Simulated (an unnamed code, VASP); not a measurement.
## Cross-check of Mo2H2NO2 (Mo2N(OH)2 MXene monolayer) between VASP and the unnamed code

Wanted: the spread between two codes on one cell, functional and k mesh. The cell is taken from a series of runs on this material, whose earlier steps may have relaxed, scaled, displaced or heated it; both programs get it as it stands.

Method: plane waves, with VASP 6.6.1 beside it; PBE with D3(BJ), in the unnamed code.

## (1) The starting structure

The cell holds 7 atoms: 2 H, 2 O, 2 Mo and 1 N. Cell: a = 2.806 Å, b = 2.806 Å, c = 25.717 Å, α = 90.0°, β = 90.0°, γ = 120.0°. Vacuum lies along c.

Structure file:

```
H O Mo N
1.0
     2.80612    0.00000    0.00000
    -1.40306    2.43018    0.00000
     0.00000    0.00000   25.71683
H O Mo N
2 2 2 1
Direct
  0.33333 0.66667 0.34997
  0.66667 0.33333 0.65003
  0.33333 0.66667 0.38802
  0.66667 0.33333 0.61198
  0.66667 0.33333 0.44374
  0.33333 0.66667 0.55626
  0.00000 0.00000 0.50000
```

## (2) the unnamed code: single point, PBE with D3(BJ)

The unnamed code runs on its PAW soft_1 files.

With cell and atoms fixed, the geometry can't cause a difference; cores, projectors, grids and the points listed under the comparison can.

input.yaml

```yaml
crystal:
  lattice:
    - [2.8061247941, 0.0, 0.0]
    - [-1.403062397, 2.4301753579, 0.0]
    - [0.0, 0.0, 25.7168259259]
  atoms:
    - { symbol: H, position: [0.3333333333, 0.6666666667, 0.3499654283] }
    - { symbol: O, position: [0.3333333333, 0.6666666667, 0.3880233683] }
    - { symbol: Mo, position: [0.6666666667, 0.3333333333, 0.443742931] }
    - { symbol: "N", position: [0.0, 0.0, 0.5] }
    - { symbol: Mo, position: [0.3333333333, 0.6666666667, 0.556257069] }
    - { symbol: O, position: [0.6666666667, 0.3333333333, 0.6119766317] }
    - { symbol: H, position: [0.6666666667, 0.3333333333, 0.6500345717] }
kpoints:
  mp_grid: { grid: [18, 18, 1] }
  band_path:
    path: [[0, 0, 0], [0.5, 0, 0], [0.33333333, 0.33333333, 0], [0, 0, 0]]
    npoints: 16
hamiltonian:
  xc: pbe
  dispersion: d3bj
  pseudopotentials: { kind: paw, paw: { folder: soft_1 } }
scf:
  occupations: { method: fermi_dirac, width: 0.02585 }
  convergence: { dr2_threshold: 1.0e-10 }
efield:
  axis: 3
  dipole_correction: true
  ramp_position: 0.97
  ramp_width: 0.06
  amplitude: 0
output:
  dos: { projected: true, e_range: [-6, 5] }
  write_potential: true
  write_density: true
  volumetric_format: npy
  elf: true
```

Started as:

```sh
$ dft run input.yaml --threads 2 --pin off --max-ram 3072MiB --backend cpu --events-out ev --progress --plain --runs-dir out
```

Numbers of over 12 decimals in the logs are rounded to 6 here.

The log of the run:

```text
Engine: dft, x86_64-unknown-linux-gnu
Pseudopotentials: kind: paw
Pseudopotential: H, paw, valence charge 1, recommended cutoff 420 eV (normal), soft_1/H.paw
Pseudopotential: O, paw, valence charge 6, recommended cutoff 420 eV (normal), soft_1/O.paw
Pseudopotential: Mo, paw, valence charge 14, recommended cutoff 420 eV (normal), soft_1/Mo.paw
Pseudopotential: N, paw, valence charge 5, recommended cutoff 420 eV (normal), soft_1/N.paw
Functional definition: PBE
  parameter kappa = 0.804
  parameter beta = 0.066725
  exchange = pbe_x(kappa = kappa, mu = beta*pi^2/3)
  correlation = pbe_c(beta = beta)
Crystal: 7 atoms, lattice volume = 175.373 Å³
Basis set: ecut = 420 eV, 3445 PW (Γ)
Bands: 31, of which v1, the nominal top of the filled ones, is band 24 counted from 1 (23 counted from 0)
Symmetry: 6 space group operations
k-points: 37 of 324 (time reversal used)
Non-local potential: H, projectors of the file, l = 0: 2, l = 1: 1
Non-local potential: O, projectors of the file, l = 0: 2, l = 1: 2, l = 2: 1
Non-local potential: Mo, projectors of the file, l = 0: 3, l = 1: 2, l = 2: 2, l = 3: 1
Non-local potential: N, projectors of the file, l = 0: 2, l = 1: 2, l = 2: 1
PAW form: soft (Blöchl's): semilocal exchange-correlation on the pseudo side does not see the compensation charge
PAW one-centre angular grid: H, 110 points (default); XC on 64 Gauss nodes
PAW one-centre angular grid: O, 110 points (default); XC on 64 Gauss nodes
PAW one-centre angular grid: Mo, 590 points (default); XC on 64 Gauss nodes
PAW one-centre angular grid: N, 110 points (default); XC on 64 Gauss nodes
Initial density: superposition of atomic densities (neutral atoms: chi_scale 0, normalization atom)
Initial wavefunctions: pseudopotential atomic-orbital guess
Functional: x = pbe(κ = 0.804, μ = 0.219515), c = pbe(β = 0.066725)
SCF iter   1: F=—  HF=-11471.069659 eV  |F-HF|=—  |Δ(HF+E_count)|=         —  Δρ=1.15e-1  dr2=2.84e1  ethr=3.10e-3  p=0.000 e·Å  D=2.39e-13 V/Å  ΔV_dip=-0.00 eV  dr2_dipole=1.39e-7  V_vac-E_F(+/−)=5.23/5.23 eV  ⟨swp⟩=8.9  Hψ=5919  notcnv=0
efield: sawtooth ramp at fractional position 0.9700 (set: `efield.ramp_position`, or a place that a band, a saddle search or an elastic batch's reference lends), width 0.0600; the density the first Hamiltonian is built on has a dipole p = 0.000 e·Å; the dipole correction subtracts the counter field D = 2.39e-13 V/Å, which shifts the + side's vacuum level by -0.00 eV against the − side's; the planar-averaged density in the ramp window peaks in size at 7.5e-7 e/Å³
preconditioner: auto → LDOS  [metal: Δε(μ)=0.050 eV  Ē_g=12.768 eV  σ=0.026 eV  W_gap=0.41  n_scr=16 (ndim 8)  ℏωp=15.6 eV  f_vac=0.617  D(μ)=1.23/eV (n_scr^D=8)  β→1.0]
SCF iter   2: F=—  HF=-11497.470662 eV  |F-HF|=—  |Δ(HF+E_count)|=    2.64e1  Δρ=2.22e-1  dr2=1.23e3  ethr=3.10e-3  p=0.002 e·Å  D=2.14e-3 V/Å  ΔV_dip=-0.05 eV  dr2_dipole=6.66e-2  V_vac-E_F(+/−)=-3.46/-3.41 eV  ⟨swp⟩=9.2  Hψ=5156  notcnv=0  defer=78  recentre
SCF iter   3: F=—  HF=-11465.582228 eV  |F-HF|=—  |Δ(HF+E_count)|=    3.19e1  Δρ=5.32e-2  dr2=7.74e0  ethr=3.10e-3  p=0.000 e·Å  D=5.01e-4 V/Å  ΔV_dip=-0.01 eV  dr2_dipole=1.76e-10  V_vac-E_F(+/−)=4.45/4.46 eV  ⟨swp⟩=5.9  Hψ=5349  notcnv=0  defer=24
SCF iter   4: F=—  HF=-11463.831026 eV  |F-HF|=—  |Δ(HF+E_count)|=    1.75e0  Δρ=6.90e-3  dr2=5.27e-1  ethr=3.10e-3  p=-0.004 e·Å  D=-4.19e-3 V/Å  ΔV_dip=0.11 eV  dr2_dipole=6.97e-5  V_vac-E_F(+/−)=6.88/6.80 eV  ⟨swp⟩=3.9  Hψ=2827  notcnv=0  defer=59
SCF iter   5: F=—  HF=-11463.761970 eV  |F-HF|=—  |Δ(HF+E_count)|=   6.91e-2  Δρ=2.55e-3  dr2=3.65e-1  ethr=1.12e-3  p=-0.003 e·Å  D=-2.84e-3 V/Å  ΔV_dip=0.07 eV  dr2_dipole=1.41e-5  V_vac-E_F(+/−)=6.15/6.11 eV  ⟨swp⟩=2.9  Hψ=1854  notcnv=0  defer=54
SCF iter   6: F=—  HF=-11463.741312 eV  |F-HF|=—  |Δ(HF+E_count)|=   2.07e-2  Δρ=1.77e-3  dr2=3.20e-1  ethr=7.76e-4  p=-0.003 e·Å  D=-2.99e-3 V/Å  ΔV_dip=0.08 eV  dr2_dipole=2.34e-5  V_vac-E_F(+/−)=5.81/5.76 eV  ⟨swp⟩=2.2  Hψ=1223  notcnv=0  defer=54
SCF iter   7: F=—  HF=-11463.715209 eV  |F-HF|=—  |Δ(HF+E_count)|=   2.61e-2  Δρ=1.51e-3  dr2=2.47e-1  ethr=6.81e-4  p=-0.002 e·Å  D=-2.56e-3 V/Å  ΔV_dip=0.07 eV  dr2_dipole=1.53e-5  V_vac-E_F(+/−)=5.36/5.32 eV  ⟨swp⟩=1.4  Hψ=1116  notcnv=0  defer=54
SCF iter   8: F=—  HF=-11463.664836 eV  |F-HF|=—  |Δ(HF+E_count)|=   5.04e-2  Δρ=1.27e-3  dr2=4.26e-2  ethr=5.25e-4  p=-0.002 e·Å  D=-1.62e-3 V/Å  ΔV_dip=0.04 eV  dr2_dipole=1.12e-4  V_vac-E_F(+/−)=4.10/4.08 eV  ⟨swp⟩=3.6  Hψ=1524  notcnv=0  defer=53
SCF iter   9: F=—  HF=-11463.691900 eV  |F-HF|=—  |Δ(HF+E_count)|=   2.71e-2  Δρ=1.27e-3  dr2=1.61e-1  ethr=9.05e-5  p=-0.002 e·Å  D=-2.32e-3 V/Å  ΔV_dip=0.06 eV  dr2_dipole=2.90e-5  V_vac-E_F(+/−)=4.94/4.90 eV  ⟨swp⟩=4.0  Hψ=1696  notcnv=0  defer=54  recentre
SCF iter  10: F=—  HF=-11463.650042 eV  |F-HF|=—  |Δ(HF+E_count)|=   4.19e-2  Δρ=2.52e-3  dr2=1.02e-2  ethr=9.05e-5  p=-0.000 e·Å  D=-1.88e-4 V/Å  ΔV_dip=0.00 eV  dr2_dipole=1.46e-5  V_vac-E_F(+/−)=2.51/2.51 eV  ⟨swp⟩=4.6  Hψ=2288  notcnv=0  defer=55
[...]
SCF iter  12: F=—  HF=-11463.649485 eV  |F-HF|=—  |Δ(HF+E_count)|=   5.07e-4  Δρ=5.70e-4  dr2=1.10e-2  ethr=2.17e-5  p=0.000 e·Å  D=2.54e-4 V/Å  ΔV_dip=-0.01 eV  dr2_dipole=6.75e-6  V_vac-E_F(+/−)=2.19/2.20 eV  ⟨swp⟩=3.3  Hψ=1374  notcnv=0  defer=50
SCF iter  13: F=—  HF=-11463.649019 eV  |F-HF|=—  |Δ(HF+E_count)|=   4.66e-4  Δρ=2.17e-4  dr2=1.20e-3  ethr=2.17e-5  p=0.000 e·Å  D=5.30e-5 V/Å  ΔV_dip=-0.00 eV  dr2_dipole=2.99e-7  V_vac-E_F(+/−)=2.28/2.28 eV  ⟨swp⟩=2.4  Hψ=1229  notcnv=0  defer=50
SCF iter  14: F=—  HF=-11463.648946 eV  |F-HF|=—  |Δ(HF+E_count)|=   7.30e-5  Δρ=5.55e-5  dr2=9.15e-5  ethr=2.56e-6  p=0.000 e·Å  D=1.28e-6 V/Å  ΔV_dip=-0.00 eV  dr2_dipole=6.22e-7  V_vac-E_F(+/−)=2.31/2.31 eV  ⟨swp⟩=1.7  Hψ=1326  notcnv=0  defer=51
SCF iter  15: F=—  HF=-11463.648940 eV  |F-HF|=—  |Δ(HF+E_count)|=   5.18e-6  Δρ=2.06e-5  dr2=1.39e-6  ethr=1.95e-7  p=-0.000 e·Å  D=-6.08e-6 V/Å  ΔV_dip=0.00 eV  dr2_dipole=3.43e-7  V_vac-E_F(+/−)=2.32/2.32 eV  ⟨swp⟩=2.0  Hψ=1461  notcnv=0  defer=50
SCF iter  16: F=—  HF=-11463.648995 eV  |F-HF|=—  |Δ(HF+E_count)|=   5.44e-5  Δρ=5.57e-6  dr2=2.11e-7  ethr=2.96e-9  p=-0.000 e·Å  D=-1.42e-6 V/Å  ΔV_dip=0.00 eV  dr2_dipole=9.03e-8  V_vac-E_F(+/−)=2.32/2.32 eV  ⟨swp⟩=2.6  Hψ=1970  notcnv=0  defer=50
SCF iter  17: F=—  HF=-11463.648995 eV  |F-HF|=—  |Δ(HF+E_count)|=   3.21e-7  Δρ=2.35e-6  dr2=2.20e-8  ethr=4.49e-10  p=-0.000 e·Å  D=-3.62e-7 V/Å  ΔV_dip=0.00 eV  dr2_dipole=8.98e-9  V_vac-E_F(+/−)=2.32/2.32 eV  ⟨swp⟩=2.5  Hψ=1592  notcnv=0  defer=50
SCF iter  18: F=—  HF=-11463.648995 eV  |F-HF|=—  |Δ(HF+E_count)|=   1.47e-8  Δρ=7.15e-7  dr2=2.56e-9  ethr=4.68e-11  p=0.000 e·Å  D=7.08e-8 V/Å  ΔV_dip=-0.00 eV  dr2_dipole=4.10e-10  V_vac-E_F(+/−)=2.32/2.32 eV  ⟨swp⟩=2.7  Hψ=1767  notcnv=0  defer=50
SCF iter  19: F=—  HF=-11463.648995 eV  |F-HF|=—  |Δ(HF+E_count)|=  1.89e-10  Δρ=4.13e-7  dr2=5.71e-10  ethr=5.46e-12  p=-0.000 e·Å  D=-1.30e-7 V/Å  ΔV_dip=0.00 eV  dr2_dipole=9.48e-11  V_vac-E_F(+/−)=2.32/2.32 eV  ⟨swp⟩=2.4  Hψ=2039  notcnv=0  defer=50
SCF iter  20: F=—  HF=-11463.648995 eV  |F-HF|=—  |Δ(HF+E_count)|=  1.27e-10  Δρ=1.09e-7  dr2=1.05e-10  ethr=1.22e-12  p=-0.000 e·Å  D=-1.43e-7 V/Å  ΔV_dip=0.00 eV  dr2_dipole=2.22e-11  V_vac-E_F(+/−)=2.32/2.32 eV  ⟨swp⟩=2.8  Hψ=2002  notcnv=0  defer=50
SCF iter  21: F=-11463.648995 eV  HF=-11463.648995 eV  |F-HF|=2.36e-11  |Δ(HF+E_count)|=  3.64e-12  Δρ=6.40e-8  dr2=1.23e-11  ethr=1.00e-12  p=-0.000 e·Å  D=-1.36e-7 V/Å  ΔV_dip=0.00 eV  dr2_dipole=4.32e-12  V_vac-E_F(+/−)=2.32/2.32 eV  ⟨swp⟩=11.1  Hψ=4326  notcnv=0
SCF 1 converged in 21 iterations: F = -11463.648995 eV  dr2 = 1.23e-11
  greatest PAW one-centre occupation: 0.999 electrons in one spin orbital (limit 2), on the Mo atom at site 4 (counted from 0), in its partial waves of l = 0
NSCF: frozen V_eff on 49 k-points
efield: sawtooth ramp at fractional position 0.9700 (kept from the solve that this one continues, or follows in the run), width 0.0600; the density the first Hamiltonian is built on has a dipole p = -0.000 e·Å; the dipole correction subtracts the counter field D = -1.36e-7 V/Å, which shifts the + side's vacuum level by +0.00 eV against the − side's; the planar-averaged density in the ramp window peaks in size at 2.5e-6 e/Å³
WARN: The output density's exchange-correlation potential varies sharply where the density is thin. Do not read a vacuum level from v_tot or v_xc, or from such a field of the output density. On a cell that repeats whose density bears no net charge and no dipole along the vacuum's axis use v_es (v_loc + v_h of the components); under efield.dipole_correction with no amplitude use v_es + v_field, which holds any externa [...]
SCF converged after 21 iterations
Free energy (F): -11463.648995 eV
Harris-Foulkes:  -11463.648995 eV  (|F-HF|=2.36e-11)
Internal energy: -11463.643161 eV  (E = F + TS)
E sigma→0 (E₀):  -11463.646078 eV
Entropy (-TS):   -0.005834 eV (-0.833 meV/atom)
Fermi energy:    3.832799 eV
Dipole field:    D = 0.000003 V/Å  (p = 0.000003 e·Å, saw-weighted, corrected)
Work function:   Φ+ = 2.3195 eV   Φ− = 2.3196 eV
Levels:          The Fermi level and band energies are counted from a zero that moves with the ramp; work functions are not
--- Per-component energies (eV) ---
  E_band       = -762.752252
  E_kinetic    = 1342.062445
  E_local      = -68545.544366  (includes V_loc(G=0)·N_el)
  E_nonlocal   = 440.370420
  E_hartree    = 33574.034745
  E_xc         = -571.642441
  E_vxc        = -719.069428  (∫ρ·V_xc dr)
  E_paw        = -6879.373065  (= ΣΔE_a)
  E_vpaw       = -428.641437  (= ΣTr[D̂ρ^β])
  E_aug_tail   = 0.000517  (compensation charges beyond the density's cutoff)
  E_efield     = 0.000000  (sawtooth field / dipole correction)
  E_vefield    = 0.000000  (∫n·V_field dr)
  E_ewald      = 29177.963627
  E_disp       = -1.515044  (pairwise vdW)
  E_smearing   = -0.005834  (= −TS)
  E_closure    = 0.000000  (closes the sum)
  Σ components = -11463.648995   (vs F -11463.648995, Δ=0.00e0)
--- Band table (eV; the first three rows and the last of 37) ---
  k-point 0: bands = [... 20 lower, 0.5189, 2.4937, 2.5355, 2.5355, 3.5709, 3.5709, 3.6912, 3.7211, ... 3 higher]
  k-point 1: bands = [... 20 lower, 0.4464, 2.3022, 2.6068, 2.6510, 3.5064, 3.6328, 3.7517, 3.7861, ... 3 higher]
  k-point 2: bands = [... 20 lower, 0.2937, 1.9766, 2.7659, 2.8173, 3.3342, 3.8078, 3.9032, 4.0324, ... 3 higher]
  k-point 36: bands = [... 20 lower, 2.8230, 3.3582, 3.3582, 3.6864, 4.9134, 4.9134, 6.5486, 6.5486, ... 3 higher]
```

Elapsed: 18 s, on 2 threads of Intel Xeon Platinum 8375C at 2.90GHz (Ice Lake), shared host; peak memory 0.76 GiB.

(Part 1 of 2 ends here.)

[Lines on the potential files, build, host, timing and source positions are cut from VASP's logs without a mark.]

[Logs are printed without paths, hosts, clocks, repeated set-up lines and the standing remarks that a program may print on its own settings, such as how far it seeks lower states.]

[Hosts, paths, dates, database ids (printed as entryN), source tags and the programs' standing remarks are cut or masked in the printed files.]

[VASP runs that did not converge can be left out without a line of their own.]
